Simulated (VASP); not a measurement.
# ZrBPt (P1) in VASP: density of states with PBEsol

Aim: the density of states of ZrBPt with PBEsol.

Everything below comes from runs of VASP 6.6.1. Logs are shortened: lines on timing, memory, paths and dates and some standing lists are left out, and cuts for length are marked.

**1. The structure**

The typed cell holds 12 atoms: a = 6.147 Å, b = 3.629 Å, c = 7.061 Å, α = 88.12°, β = 89.82°, γ = 89.26°.

The cell was built by a generator and needn't be a form met in nature.

**2. Density of states, PBEsol**

Contents of POSCAR:

```
ZrBPt
1.0
    6.1464813800      0.0394053300      0.0091611700
    0.0233063700      3.6281512900      0.0597994000
    0.0104696300      0.1155534900      7.0598637300
Pt Zr B
4 4 4
Direct
    0.1508220000      0.2500370000      0.0566260000
    0.3730810000      0.7813160000      0.5498060000
    0.6653860000      0.2636980000      0.4243780000
    0.8678300000      0.7589540000      0.9440600000
    0.0313030000      0.2251140000      0.6829430000
    0.4665540000      0.7222850000      0.1662730000
    0.5412400000      0.2896300000      0.8247610000
    0.9810380000      0.7022730000      0.3385980000
    0.2777350000      0.2482970000      0.3657420000
    0.2361880000      0.7372350000      0.8671840000
    0.7830960000      0.2662690000      0.1366900000
    0.7619570000      0.6964580000      0.6262760000
```

Contents of INCAR.step1:

```
SYSTEM = ZrBPt
  PREC = Accurate
  ENCUT = 520
  EDIFF = 1E-7
  ISMEAR = -1
  SIGMA = 0.0104
  LREAL = .False.
  LASPH = .True.
  NELM = 100
  ALGO = Normal
  ISIF = 2
  LWAVE = .False.
  LCHARG = .True.
  LMAXMIX = 4
  GGA = PS
  NBANDS = 62
```

Contents of KPOINTS.step1:

```
Automatic mesh
0
Gamma
  3 5 3
  0 0.5 0
```

Contents of INCAR.step2:

```
SYSTEM = ZrBPt
  PREC = Accurate
  ENCUT = 520
  EDIFF = 1E-7
  ISMEAR = -5
  SIGMA = 0.0104
  LREAL = .False.
  LASPH = .True.
  NELM = 100
  ALGO = Normal
  ISIF = 2
  LWAVE = .False.
  LCHARG = .False.
  LMAXMIX = 4
  GGA = PS
  LORBIT = 11
  NEDOS = 2001
  ICHARG = 11
```

Contents of KPOINTS.step2:

```
regular mesh
0
Gamma
  5 8 5
  0 0 0
```

Potentials or basis: VASP PAW PBE potentials, release 64 (Pt, Zr_sv, B).

Run with:

```bash
$ cat potpaw_PBE.64/Pt/POTCAR potpaw_PBE.64/Zr_sv/POTCAR potpaw_PBE.64/B/POTCAR > POTCAR
$ cp INCAR.step1 INCAR
$ cp KPOINTS.step1 KPOINTS
$ mpirun -np 1 vasp_std > vasp.out
$ cp INCAR.step2 INCAR
$ cp KPOINTS.step2 KPOINTS
$ mpirun -np 1 vasp_std > vasp.out
```

OUTCAR:

```text
SYSTEM = ZrBPt
   PREC = Accurate
   ENCUT = 520
   EDIFF = 1E-7
   ISMEAR = -5
   LREAL = .False.
   LASPH = .True.
   NELM = 100
   ISIF = 2
   GGA = PS
   LORBIT = 11
   ICHARG = 11

 ion  position               nearest neighbor table
   1  0.151  0.250  0.057-  10 2.25   9 2.32  11 2.33  10 2.38   4 2.63   4 2.65   6 2.74   5 2.75
                             6 2.80   8 2.81   7 2.90   8 2.96
   2  0.373  0.781  0.550-   9 2.18  10 2.39   9 2.44  12 2.47   3 2.65   3 2.75   6 2.78   7 2.79
                             5 2.81   8 2.86   7 2.92   5 3.06
   3  0.665  0.264  0.424-  11 2.15  12 2.24   9 2.42  12 2.53   8 2.58   2 2.65   6 2.71   2 2.75
                             8 2.87   5 2.90   7 2.93   6 3.00
   4  0.868  0.759  0.944-  11 2.28  10 2.33  12 2.36  11 2.38   1 2.63   1 2.65   5 2.66   7 2.80
                             7 2.87   8 2.87   5 2.89   6 2.92
   5  0.031  0.225  0.683-  12 2.39  10 2.49  12 2.59  10 2.64   4 2.66   9 2.70   1 2.75   2 2.81
                             4 2.89   3 2.90   8 2.95   2 3.06   8 3.15   7 3.18   7 3.31
   6  0.467  0.722  0.166-   9 2.48  10 2.54  11 2.55   9 2.66   3 2.71   1 2.74   2 2.78  11 2.79
                             1 2.80   4 2.92   7 2.95   3 3.00   7 3.16   8 3.22   8 3.39
   7  0.541  0.290  0.825-  12 2.43  10 2.49  11 2.66  10 2.77   2 2.79   4 2.80   4 2.87   1 2.90
                             2 2.92  12 2.92   3 2.93   6 2.95   6 3.16   5 3.18   5 3.31
   8  0.981  0.702  0.339-  12 2.43   9 2.45  11 2.49   3 2.58   9 2.72  11 2.73   1 2.81   2 2.86
                             3 2.87   4 2.87   5 2.95   1 2.96   5 3.15   6 3.22   6 3.39
   9  0.278  0.248  0.366-   2 2.18   1 2.32   3 2.42   2 2.44   8 2.45   6 2.48   6 2.66   5 2.70
                             8 2.72
  10  0.236  0.737  0.867-   1 2.25   4 2.33   1 2.38   2 2.39   7 2.49   5 2.49   6 2.54   5 2.64
                             7 2.77
  11  0.783  0.266  0.137-   3 2.15   4 2.28   1 2.33   4 2.38   8 2.49   6 2.55   7 2.66   8 2.73
                             6 2.79
  12  0.762  0.696  0.626-   3 2.24   4 2.36   5 2.39   7 2.43   8 2.43   2 2.47   3 2.53   5 2.59
                             7 2.92

  LATTYP: Found a triclinic cell.
 ALAT       =     3.6287189114
 B/A-ratio  =     1.9458153887
 C/A-ratio  =     1.6938800360
 COS(alpha) =     0.0030779044
 COS(beta)  =     0.0128570739
 COS(gamma) =     0.0328496740

  Lattice vectors:

 A1 = (   0.0233063700,   3.6281512900,   0.0597994000)
 A2 = (   0.0104696300,   0.1155534900,   7.0598637300)
 A3 = (   6.1464813800,   0.0394053300,   0.0091611700)

Analysis of symmetry for initial positions (statically):
=====================================================================
 Subroutine PRICEL returns:
 Original cell was already a primitive cell.

[... 170 lines left out ...]
   AEXX    =    0.0000 exact exchange contribution
   IVDW    =     0    specifies the selected vdW correction
   LEPSILON=     F    determine dielectric tensor
   LRPA    =     F    only Hartree local field effects (RPA)
 non-spin polarized calculation
 Fermi weights with tetrahedron method with Bloechl corrections
  energy-cutoff  :      520.00
  volume of cell :      157.39
 maximum number of plane-waves:      4258
 NGX is ok and might be reduce to    48

 number of electron     100.0000000 magnetization

 Free energy of the ion-electron system (eV)
  ---------------------------------------------------
  ext. energy  EPLUGINS =         0.00000000
  ---------------------------------------------------
  free energy    TOTEN  =      -100.64626647 eV

  energy without entropy =     -100.64626647  energy(sigma->0) =     -100.64626647

 E-fermi :  11.2575     XC(G=0): -12.9471

 val. band max:       11.3297419147   @ k =  -0.4000   0.1250   0.4000
 cond. band min:      11.1765000994   @ k =  -0.0000   0.5000   0.4000
 fundamental gap:     -0.1532418154
 Fermi energy:        11.2574802451

 k-point     1 :       0.0000    0.0000    0.0000
  band No.  band energies     occupation
      1     -37.0710      2.00000
      2     -36.9775      2.00000
      3     -36.9734      2.00000
      4     -36.8815      2.00000
      5     -15.5177      2.00000
      6     -15.4979      2.00000
[... 1501 lines left out ...]
     59      14.4268      0.00000
     60      14.9001      0.00000

 [... further k-points ...]
[... 5 lines left out ...]
  --------------------------------------------------------------------------------------
  -------------------------------------------------------------------------------------
  Total       13.9352546     11.2304716     13.8742197     -0.0244677     -5.7298493     -0.0491438
  in kB      141.8577618    114.3236791    141.2364403     -0.2490755    -58.3285794     -0.5002731
  external PRESSURE =     132.4726271 kB  Pullay stress =       0.0000000 kB

 VOLUME and BASIS-vectors are now :
 -----------------------------------------------------------------------------
  energy-cutoff  :      520.00
  volume of cell :      157.39
      direct lattice vectors                 reciprocal lattice vectors
     6.146481380  0.039405330  0.009161170     0.162701720 -0.001041461 -0.000224237
     0.023306370  3.628151290  0.059799400    -0.001760853  0.275708111 -0.004510087
     0.010469630  0.115553490  7.059863730    -0.000196213 -0.002333988  0.141684286

 POSITION                                       TOTAL-FORCE (eV/Angst)
 -----------------------------------------------------------------------------------
      0.93344      0.91966      0.41611         1.272018     -0.729548      0.999802
      2.31710      2.91297      3.93170        -1.111524     -1.009552      1.137863
      4.10037      1.03199      3.01792        -0.451119     -1.233729      0.897305
      5.36167      2.89689      6.71827        -1.772264     -0.144579     -0.088866
      0.20480      0.89690      4.83523         0.835751      0.263238     -0.970049
      2.88624      2.65816      1.22133         1.026262      1.444056      0.367491
      3.34211      1.16745      5.84498        -0.440804     -1.565452     -0.615830
      6.04984      2.62574      2.44144         0.784465      2.384803     -1.556177
      1.71671      0.95407      2.59948         0.075071     -0.250577      0.372344
      1.47799      2.78431      6.16845         0.448048      0.416416      0.190390
      4.82092      1.01272      0.98811        -0.043769     -1.031661     -0.964926
      4.70614      2.62925      4.47005        -0.622135      1.456584      0.230651
 -----------------------------------------------------------------------------------
    total drift:                               -0.009288      0.006927     -0.000193

  FREE ENERGIE OF THE ION-ELECTRON SYSTEM (eV)
  ---------------------------------------------------
  free  energy   TOTEN  =      -100.6462664737 eV

  energy  without entropy=     -100.6462664737  energy(sigma->0) =     -100.64626647

 total charge

# of ion       s       p       d       tot
------------------------------------------
    1        0.776   0.940   8.076   9.792
    2        0.757   0.853   8.058   9.668
    3        0.791   0.917   8.078   9.785
    4        0.770   0.920   8.070   9.760
    5        2.196   6.024   1.751   9.972
    6        2.195   6.025   1.722   9.941
    7        2.190   6.017   1.698   9.905
    8        2.201   6.032   1.754   9.986
    9        0.677   1.045   0.000   1.723
   10        0.674   1.045   0.000   1.719
   11        0.671   1.057   0.000   1.728
   12        0.686   1.056   0.000   1.742
--------------------------------------------------
tot         14.584  31.931  39.206  85.721
```

Wall time 14 min (1 thread of Intel Xeon 6975P-C (Granite Rapids), shared host); peak memory 0.77 GiB.

Results:

```yaml
Valence_electrons_inside_the_program's_atomic_spheres: Pt 9.79, 9.67, 9.76; Zr 9.97, 9.94, 9.90, 9.99; B 1.72, 1.73, 1.74
```

Levels at points of the mesh, in eV from the Fermi level:
```tsv
k point	band 47	band 48	band 49	band 50	band 51	band 52	band 53	band 54
(0.00, 0.00, 0.00)	-0.69	-0.60	-0.21	0.12	0.41	0.47	1.70	1.77
(0.00, 0.50, 0.00)	-1.59	-1.49	-1.19	-0.89	-0.05	0.42	1.68	1.81
```

States per cell in windows of 0.5 eV (zero at the Fermi level; states under -8 eV left out):
```
from (eV)  total  Pt2_d  Pt4_d  Pt3_d  Pt1_d  Zr7_d  Zr6_d
     -8.0   0.00   0.00   0.00   0.00   0.00   0.00   0.00
     -7.5   0.05   0.00   0.01   0.00   0.01   0.00   0.00
     -7.0   3.54   0.24   0.41   0.37   0.43   0.05   0.06
     -6.5   4.68   0.44   0.67   0.60   0.74   0.05   0.06
     -6.0   5.42   0.76   0.90   0.99   0.98   0.05   0.06
     -5.5   6.05   1.00   0.89   1.25   0.97   0.06   0.08
     -5.0   4.50   0.87   0.71   0.68   0.61   0.07   0.08
     -4.5   4.61   0.80   0.78   0.73   0.71   0.08   0.08
     -4.0   5.89   1.02   0.92   0.89   0.99   0.11   0.12
     -3.5   4.37   0.73   0.71   0.54   0.57   0.09   0.09
     -3.0   3.20   0.51   0.42   0.38   0.40   0.08   0.08
     -2.5   4.09   0.45   0.44   0.38   0.44   0.14   0.13
     -2.0   3.82   0.29   0.26   0.28   0.26   0.18   0.18
     -1.5   3.39   0.21   0.19   0.19   0.19   0.19   0.20
     -1.0   3.20   0.20   0.17   0.19   0.16   0.22   0.20
     -0.5   3.08   0.20   0.19   0.16   0.18   0.27   0.23
      0.0   3.40   0.22   0.20   0.22   0.21   0.31   0.28
      0.5   0.88   0.05   0.05   0.06   0.05   0.09   0.09
      1.0   2.93   0.19   0.18   0.19   0.18   0.31   0.31
      1.5   2.67   0.15   0.16   0.15   0.15   0.31   0.27
      2.0   2.34   0.10   0.12   0.11   0.12   0.27   0.29
      2.5   2.63   0.09   0.10   0.09   0.09   0.37   0.34
      3.0   3.83   0.11   0.12   0.12   0.12   0.55   0.54
      3.5   1.42   0.04   0.04   0.04   0.04   0.22   0.23
      4.0   0.00   0.00   0.00   0.00   0.00   0.00   0.00
      4.5   0.00   0.00   0.00   0.00   0.00   0.00   0.00
      5.0   0.00   0.00   0.00   0.00   0.00   0.00   0.00
      5.5   0.00   0.00   0.00   0.00   0.00   0.00   0.00
```

Caveat: the PAW data sets were made with another functional, which shifts forces and pressure a little; tetrahedron occupations give inexact forces and stress in metals.
